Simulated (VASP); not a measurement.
Calculation: PBE GGA, VASP's PBE PAW potentials (set 64) (plane waves; VASP).

Input for VASP

KPOINTS:
```
Automatic mesh
0
Gamma
1 1 1
0 0 0
```

### POSCAR
```
Sn36Se36
1.0
  6.4302169578 -17.9705158530   0.0000000000
  6.4302169578  17.9705158530   0.0000000000
  0.0000000000   0.0000000000   8.5768989615
Sn Se
36 36
Cart
  2.1434035092   4.4481878775   1.0721123702
  2.1434035092  -4.4481878775   3.2163371106
  2.1434035092   4.4481878775   5.3605618509
  2.1434035092  -4.4481878775   7.5047865913
  4.2868070184  10.4383538384   1.0721123702
  4.2868134486   1.5419960538   3.2163371106
  4.2868070184  10.4383538384   5.3605618509
  4.2868134486   1.5419960538   7.5047865913
  6.4302169578  16.4285377697   1.0721123702
  6.4302169578   7.5321620146   3.2163371106
  6.4302169578  16.4285377697   5.3605618509
  6.4302169578   7.5321620146   7.5047865913
  4.2868134486  -1.5419960538   1.0721123702
  4.2868070184 -10.4383538384   3.2163371106
  4.2868134486  -1.5419960538   5.3605618509
  4.2868070184 -10.4383538384   7.5047865913
  6.4302169578   4.4481699070   1.0721123702
  6.4302169578  -4.4481699070   3.2163371106
  6.4302169578   4.4481699070   5.3605618509
  6.4302169578  -4.4481699070   7.5047865913
  8.5736268972  10.4383538384   1.0721123702
  8.5736204670   1.5419960538   3.2163371106
  8.5736268972  10.4383538384   5.3605618509
  8.5736204670   1.5419960538   7.5047865913
  6.4302169578  -7.5321620146   1.0721123702
  6.4302169578 -16.4285377697   3.2163371106
  6.4302169578  -7.5321620146   5.3605618509
  6.4302169578 -16.4285377697   7.5047865913
  8.5736204670  -1.5419960538   1.0721123702
  8.5736268972 -10.4383538384   3.2163371106
  8.5736204670  -1.5419960538   5.3605618509
  8.5736268972 -10.4383538384   7.5047865913
 10.7170304064   4.4481878775   1.0721123702
 10.7170304064  -4.4481878775   3.2163371106
 10.7170304064   4.4481878775   5.3605618509
 10.7170304064  -4.4481878775   7.5047865913
  2.1434099394   1.7578758607   1.0721123702
  2.1434099394  -1.7578758607   3.2163371106
  2.1434099394   1.7578758607   5.3605618509
  2.1434099394  -1.7578758607   7.5047865913
  4.2868134486   7.7480418216   1.0721123702
  4.2868134486   4.2322901001   3.2163371106
  4.2868134486   7.7480418216   5.3605618509
  4.2868134486   4.2322901001   7.5047865913
  6.4302169578  13.7382077824   1.0721123702
  6.4302169578  10.2224560609   3.2163371106
  6.4302169578  13.7382077824   5.3605618509
  6.4302169578  10.2224560609   7.5047865913
  4.2868134486  -4.2322901001   1.0721123702
  4.2868134486  -7.7480418216   3.2163371106
  4.2868134486  -4.2322901001   5.3605618509
  4.2868134486  -7.7480418216   7.5047865913
  6.4302169578   1.7578758607   1.0721123702
  6.4302169578  -1.7578758607   3.2163371106
  6.4302169578   1.7578758607   5.3605618509
  6.4302169578  -1.7578758607   7.5047865913
  8.5736204670   7.7480418216   1.0721123702
  8.5736204670   4.2322901001   3.2163371106
  8.5736204670   7.7480418216   5.3605618509
  8.5736204670   4.2322901001   7.5047865913
  6.4302169578 -10.2224560609   1.0721123702
  6.4302169578 -13.7382077824   3.2163371106
  6.4302169578 -10.2224560609   5.3605618509
  6.4302169578 -13.7382077824   7.5047865913
  8.5736204670  -4.2322901001   1.0721123702
  8.5736204670  -7.7480418216   3.2163371106
  8.5736204670  -4.2322901001   5.3605618509
  8.5736204670  -7.7480418216   7.5047865913
 10.7170239762   1.7578758607   1.0721123702
 10.7170239762  -1.7578758607   3.2163371106
 10.7170239762   1.7578758607   5.3605618509
 10.7170239762  -1.7578758607   7.5047865913
```

**INCAR**
```
# general
SYSTEM   =  Sn36Se36
PREC     =  Normal
ENCUT    =  400
LREAL    =  Auto
LASPH    =  .TRUE.
SYMPREC  =  1E-4

# electronic loop
EDIFF    =  1E-5
NELM     =  100
NELMIN   =  4
ALGO     =  Fast
LMAXMIX  =  4

# smearing
ISMEAR   =  0
SIGMA    =  0.05

# functional
GGA      =  PE

# ions
IBRION   =  2
NSW      =  20
ISIF     =  2
EDIFFG   =  -0.03

# output
LWAVE    =  .TRUE.
LCHARG   =  .FALSE.
```

POTCAR, in this order: Sn Se (PBE.64 set). Program: vasp_gam.

What VASP printed:

### OSZICAR
```
       N       E                     dE             d eps       ncg     rms          rms(c)
DAV:   1     0.253343925844E+04    0.25334E+04   -0.13140E+05   436   0.116E+03
DAV:   2     0.109503039516E+03   -0.24239E+04   -0.23033E+04   608   0.214E+02
DAV:   3    -0.279064078032E+03   -0.38857E+03   -0.37528E+03   544   0.888E+01
DAV:   4    -0.299921944911E+03   -0.20858E+02   -0.20577E+02   552   0.199E+01
DAV:   5    -0.300644228589E+03   -0.72228E+00   -0.71763E+00   552   0.330E+00    0.200E+01
RMM:   6    -0.292063219747E+03    0.85810E+01   -0.19224E+01   442   0.472E+00    0.120E+01
RMM:   7    -0.292510305530E+03   -0.44709E+00   -0.22570E+01   443   0.458E+00    0.465E+00
RMM:   8    -0.292265428997E+03    0.24488E+00   -0.70849E+00   439   0.331E+00    0.184E+00
RMM:   9    -0.291981626565E+03    0.28380E+00   -0.91765E-01   437   0.146E+00    0.341E-01
RMM:  10    -0.292012185016E+03   -0.30558E-01   -0.29342E-01   511   0.535E-01    0.522E-01
RMM:  11    -0.291997381560E+03    0.14803E-01   -0.93903E-02   437   0.367E-01    0.788E-02
RMM:  12    -0.291998466169E+03   -0.10846E-02   -0.14643E-02   502   0.152E-01    0.113E-01
RMM:  13    -0.291998455813E+03    0.10355E-04   -0.22564E-03   498   0.473E-02    0.942E-02
RMM:  14    -0.291998013440E+03    0.44237E-03   -0.48686E-03   439   0.741E-02    0.417E-02
RMM:  15    -0.291997971018E+03    0.42422E-04   -0.51159E-04   449   0.340E-02    0.198E-02
RMM:  16    -0.291997976458E+03   -0.54403E-05   -0.12163E-04   406   0.112E-02    0.140E-02
RMM:  17    -0.291997970075E+03    0.63832E-05   -0.30816E-05   290   0.663E-03
   1 F= -.29199797E+03 E0= -.29199797E+03  d E =-.291998E+03
       N       E                     dE             d eps       ncg     rms          rms(c)
DAV:   1    -0.292037963427E+03   -0.39987E-01   -0.26030E+00   504   0.249E+00    0.682E-01
RMM:   2    -0.292052587887E+03   -0.14624E-01   -0.16640E-01   440   0.648E-01    0.121E-01
RMM:   3    -0.292054466846E+03   -0.18790E-02   -0.22690E-02   460   0.259E-01    0.117E-01
RMM:   4    -0.292054386580E+03    0.80266E-04   -0.41750E-03   466   0.102E-01    0.566E-02
RMM:   5    -0.292054397749E+03   -0.11170E-04   -0.74899E-04   464   0.433E-02    0.165E-02
RMM:   6    -0.292054402187E+03   -0.44375E-05   -0.17427E-04   468   0.183E-02    0.696E-03
RMM:   7    -0.292054400788E+03    0.13985E-05   -0.28289E-05   283   0.806E-03
   2 F= -.29205440E+03 E0= -.29205440E+03  d E =-.564307E-01
       N       E                     dE             d eps       ncg     rms          rms(c)
DAV:   1    -0.292051744900E+03    0.26573E-02   -0.51308E+00   472   0.349E+00    0.944E-01
RMM:   2    -0.292079902852E+03   -0.28158E-01   -0.31766E-01   439   0.905E-01    0.166E-01
RMM:   3    -0.292083556776E+03   -0.36539E-02   -0.43139E-02   457   0.360E-01    0.166E-01
RMM:   4    -0.292083437420E+03    0.11936E-03   -0.78420E-03   466   0.141E-01    0.797E-02
RMM:   5    -0.292083471551E+03   -0.34131E-04   -0.13897E-03   463   0.590E-02    0.242E-02
RMM:   6    -0.292083482284E+03   -0.10732E-04   -0.33187E-04   478   0.250E-02    0.100E-02
RMM:   7    -0.292083481333E+03    0.95080E-06   -0.58668E-05   354   0.110E-02
   3 F= -.29208348E+03 E0= -.29208348E+03  d E =-.855113E-01
```

File OUTCAR:
```
------------------------ aborting loop because EDIFF is reached ----------------------------------------
  FORCE on cell =-STRESS in cart. coord.  units (eV):
  Direction    XX          YY          ZZ          XY          YZ          ZX
  --------------------------------------------------------------------------------------
  Total       -2.6128403     -4.8530324     27.7281009      0.0000000      0.0000000      0.0000000
  in kB       -2.1119177     -3.9226297     22.4121876      0.0000000      0.0000000      0.0000000
  external PRESSURE =       5.4592134 kB  Pullay stress =       0.0000000 kB
  volume of cell :     1982.20
      direct lattice vectors                 reciprocal lattice vectors
     6.430216958-17.970515853  0.000000000     0.077757874 -0.027823353  0.000000000
     6.430216958 17.970515853  0.000000000     0.077757874  0.027823353  0.000000000
     0.000000000  0.000000000  8.576898961     0.000000000  0.000000000  0.116592256
 POSITION                                       TOTAL-FORCE (eV/Angst)
 -----------------------------------------------------------------------------------
      2.14340      4.46134      1.07211        -0.000000     -0.026738      0.000000
      2.14340     -4.46134      3.21634         0.000000      0.026738     -0.000000
      2.14340      4.46134      5.36056         0.000000     -0.026738      0.000000
      2.14340     -4.46134      7.50479         0.000000      0.026738     -0.000000
      4.28681     10.45151      1.07211         0.000000     -0.026738      0.000000
      4.28681      1.52884      3.21634         0.000000      0.026738      0.000000
      4.28681     10.45151      5.36056        -0.000000     -0.026738     -0.000000
      4.28681      1.52884      7.50479        -0.000000      0.026738     -0.000000
      6.43022     16.44169      1.07211        -0.000000     -0.026738     -0.000000
      6.43022      7.51901      3.21634        -0.000000      0.026738     -0.000000
      6.43022     16.44169      5.36056        -0.000000     -0.026738      0.000000
      6.43022      7.51901      7.50479         0.000000      0.026738      0.000000
      4.28681     -1.52884      1.07211         0.000000     -0.026738      0.000000
      4.28681    -10.45151      3.21634         0.000000      0.026738      0.000000
      4.28681     -1.52884      5.36056         0.000000     -0.026738     -0.000000
      4.28681    -10.45151      7.50479         0.000000      0.026738      0.000000
      6.43022      4.46132      1.07211        -0.000000     -0.026738      0.000000
      6.43022     -4.46132      3.21634         0.000000      0.026738      0.000000
      6.43022      4.46132      5.36056         0.000000     -0.026738      0.000000
      6.43022     -4.46132      7.50479        -0.000000      0.026738      0.000000
      8.57363     10.45151      1.07211        -0.000000     -0.026738      0.000000
      8.57362      1.52884      3.21634         0.000000      0.026738     -0.000000
      8.57363     10.45151      5.36056         0.000000     -0.026738      0.000000
      8.57362      1.52884      7.50479         0.000000      0.026738     -0.000000
      6.43022     -7.51901      1.07211         0.000000     -0.026738      0.000000
      6.43022    -16.44169      3.21634         0.000000      0.026738      0.000000
      6.43022     -7.51901      5.36056        -0.000000     -0.026738     -0.000000
      6.43022    -16.44169      7.50479         0.000000      0.026738     -0.000000
      8.57362     -1.52884      1.07211         0.000000     -0.026738      0.000000
      8.57363    -10.45151      3.21634         0.000000      0.026738     -0.000000
      8.57362     -1.52884      5.36056        -0.000000     -0.026738      0.000000
      8.57363    -10.45151      7.50479        -0.000000      0.026738     -0.000000
     10.71703      4.46134      1.07211         0.000000     -0.026738      0.000000
     10.71703     -4.46134      3.21634        -0.000000      0.026738     -0.000000
     10.71703      4.46134      5.36056        -0.000000     -0.026738     -0.000000
     10.71703     -4.46134      7.50479         0.000000      0.026738      0.000000
      2.14341      1.73821      1.07211        -0.000000     -0.018156     -0.000000
      2.14341     -1.73821      3.21634        -0.000000      0.018156      0.000000
      2.14341      1.73821      5.36056         0.000000     -0.018156      0.000000
      2.14341     -1.73821      7.50479        -0.000000      0.018156     -0.000000
      4.28681      7.72837      1.07211         0.000000     -0.018156      0.000000
      4.28681      4.25196      3.21634        -0.000000      0.018156     -0.000000
      4.28681      7.72837      5.36056         0.000000     -0.018156      0.000000
      4.28681      4.25196      7.50479        -0.000000      0.018156     -0.000000
      6.43022     13.71854      1.07211        -0.000000     -0.018156      0.000000
      6.43022     10.24213      3.21634        -0.000000      0.018156     -0.000000
      6.43022     13.71854      5.36056        -0.000000     -0.018156     -0.000000
      6.43022     10.24213      7.50479        -0.000000      0.018156      0.000000
      4.28681     -4.25196      1.07211        -0.000000     -0.018156     -0.000000
      4.28681     -7.72837      3.21634        -0.000000      0.018156     -0.000000
      4.28681     -4.25196      5.36056        -0.000000     -0.018156      0.000000
      4.28681     -7.72837      7.50479         0.000000      0.018156     -0.000000
      6.43022      1.73821      1.07211        -0.000000     -0.018156      0.000000
      6.43022     -1.73821      3.21634         0.000000      0.018156      0.000000
      6.43022      1.73821      5.36056        -0.000000     -0.018156      0.000000
      6.43022     -1.73821      7.50479         0.000000      0.018156     -0.000000
      8.57362      7.72837      1.07211        -0.000000     -0.018156      0.000000
      8.57362      4.25196      3.21634        -0.000000      0.018156      0.000000
      8.57362      7.72837      5.36056        -0.000000     -0.018156      0.000000
      8.57362      4.25196      7.50479         0.000000      0.018156     -0.000000
      6.43022    -10.24213      1.07211         0.000000     -0.018156      0.000000
      6.43022    -13.71854      3.21634         0.000000      0.018156     -0.000000
      6.43022    -10.24213      5.36056         0.000000     -0.018156      0.000000
      6.43022    -13.71854      7.50479         0.000000      0.018156     -0.000000
      8.57362     -4.25196      1.07211        -0.000000     -0.018156     -0.000000
      8.57362     -7.72837      3.21634        -0.000000      0.018156      0.000000
      8.57362     -4.25196      5.36056        -0.000000     -0.018156     -0.000000
      8.57362     -7.72837      7.50479         0.000000      0.018156     -0.000000
     10.71702      1.73821      1.07211         0.000000     -0.018156      0.000000
     10.71702     -1.73821      3.21634         0.000000      0.018156      0.000000
     10.71702      1.73821      5.36056         0.000000     -0.018156      0.000000
     10.71702     -1.73821      7.50479         0.000000      0.018156     -0.000000
 -----------------------------------------------------------------------------------
    total drift:                                0.000000      0.000000      0.000000
  FREE ENERGIE OF THE ION-ELECTRON SYSTEM (eV)
  ---------------------------------------------------
  free  energy   TOTEN  =      -292.0834813330 eV

  energy  without entropy=     -292.0834813330  energy(sigma->0) =     -292.08348133

 reached required accuracy - stopping structural energy minimisation
```
(Selected blocks of OUTCAR.)

File CONTCAR:
```
Sn36Se36
   1.00000000000000
     6.4302169577999999  -17.9705158529999984    0.0000000000000000
     6.4302169577999999   17.9705158529999984    0.0000000000000000
     0.0000000000000000    0.0000000000000000    8.5768989614999995
  Sn              Se
    36    36
Direct
     0.0425370105277415    0.2907959894722617    0.1250000000000000
     0.2907959894722617    0.0425370105277415    0.3750000000000000
     0.0425370105277415    0.2907959894722617    0.6250000000000000
     0.2907959894722617    0.0425370105277415    0.8750000000000000
     0.0425370105277415    0.6241289894722578    0.1250000000000000
     0.2907959894722617    0.3758710105277422    0.3750000000000000
     0.0425370105277415    0.6241289894722578    0.6250000000000000
     0.2907959894722617    0.3758710105277422    0.8750000000000000
     0.0425370105277415    0.9574629894722585    0.1250000000000000
     0.2907959894722617    0.7092040105277383    0.3750000000000000
     0.0425370105277415    0.9574629894722585    0.6250000000000000
     0.2907959894722617    0.7092040105277383    0.8750000000000000
     0.3758710105277422    0.2907959894722617    0.1250000000000000
     0.6241289894722578    0.0425370105277415    0.3750000000000000
     0.3758710105277422    0.2907959894722617    0.6250000000000000
     0.6241289894722578    0.0425370105277415    0.8750000000000000
     0.3758710105277422    0.6241289894722578    0.1250000000000000
     0.6241289894722578    0.3758710105277422    0.3750000000000000
     0.3758710105277422    0.6241289894722578    0.6250000000000000
     0.6241289894722578    0.3758710105277422    0.8750000000000000
     0.3758710105277422    0.9574629894722585    0.1250000000000000
     0.6241289894722578    0.7092040105277383    0.3750000000000000
     0.3758710105277422    0.9574629894722585    0.6250000000000000
     0.6241289894722578    0.7092040105277383    0.8750000000000000
     0.7092040105277383    0.2907959894722617    0.1250000000000000
     0.9574629894722585    0.0425370105277415    0.3750000000000000
     0.7092040105277383    0.2907959894722617    0.6250000000000000
     0.9574629894722585    0.0425370105277415    0.8750000000000000
     0.7092040105277383    0.6241289894722578    0.1250000000000000
     0.9574629894722585    0.3758710105277422    0.3750000000000000
     0.7092040105277383    0.6241289894722578    0.6250000000000000
     0.9574629894722585    0.3758710105277422    0.8750000000000000
     0.7092040105277383    0.9574629894722585    0.1250000000000000
     0.9574629894722585    0.7092040105277383    0.3750000000000000
     0.7092040105277383    0.9574629894722585    0.6250000000000000
     0.9574629894722585    0.7092040105277383    0.8750000000000000
     0.1183042836852147    0.2150297163147860    0.1250000000000000
     0.2150297163147860    0.1183042836852147    0.3750000000000000
     0.1183042836852147    0.2150297163147860    0.6250000000000000
     0.2150297163147860    0.1183042836852147    0.8750000000000000
     0.1183042836852147    0.5483627163147821    0.1250000000000000
     0.2150297163147860    0.4516372836852179    0.3750000000000000
     0.1183042836852147    0.5483627163147821    0.6250000000000000
     0.2150297163147860    0.4516372836852179    0.8750000000000000
     0.1183042836852147    0.8816957163147853    0.1250000000000000
     0.2150297163147860    0.7849702836852140    0.3750000000000000
     0.1183042836852147    0.8816957163147853    0.6250000000000000
     0.2150297163147860    0.7849702836852140    0.8750000000000000
     0.4516372836852179    0.2150297163147860    0.1250000000000000
     0.5483627163147821    0.1183042836852147    0.3750000000000000
     0.4516372836852179    0.2150297163147860    0.6250000000000000
     0.5483627163147821    0.1183042836852147    0.8750000000000000
     0.4516372836852179    0.5483627163147821    0.1250000000000000
     0.5483627163147821    0.4516372836852179    0.3750000000000000
     0.4516372836852179    0.5483627163147821    0.6250000000000000
     0.5483627163147821    0.4516372836852179    0.8750000000000000
     0.4516372836852179    0.8816957163147853    0.1250000000000000
     0.5483627163147821    0.7849702836852140    0.3750000000000000
     0.4516372836852179    0.8816957163147853    0.6250000000000000
     0.5483627163147821    0.7849702836852140    0.8750000000000000
     0.7849702836852140    0.2150297163147860    0.1250000000000000
     0.8816957163147853    0.1183042836852147    0.3750000000000000
     0.7849702836852140    0.2150297163147860    0.6250000000000000
     0.8816957163147853    0.1183042836852147    0.8750000000000000
     0.7849702836852140    0.5483627163147821    0.1250000000000000
     0.8816957163147853    0.4516372836852179    0.3750000000000000
     0.7849702836852140    0.5483627163147821    0.6250000000000000
     0.8816957163147853    0.4516372836852179    0.8750000000000000
     0.7849702836852140    0.8816957163147853    0.1250000000000000
     0.8816957163147853    0.7849702836852140    0.3750000000000000
     0.7849702836852140    0.8816957163147853    0.6250000000000000
     0.8816957163147853    0.7849702836852140    0.8750000000000000
```

The supercell is sampled at Γ alone, which is coarse: total energies, pressure and levels can be off, energies of defects by several tenths of an eV.

The cell is a supercell, built from a database entry that may be metastable or hypothetical.
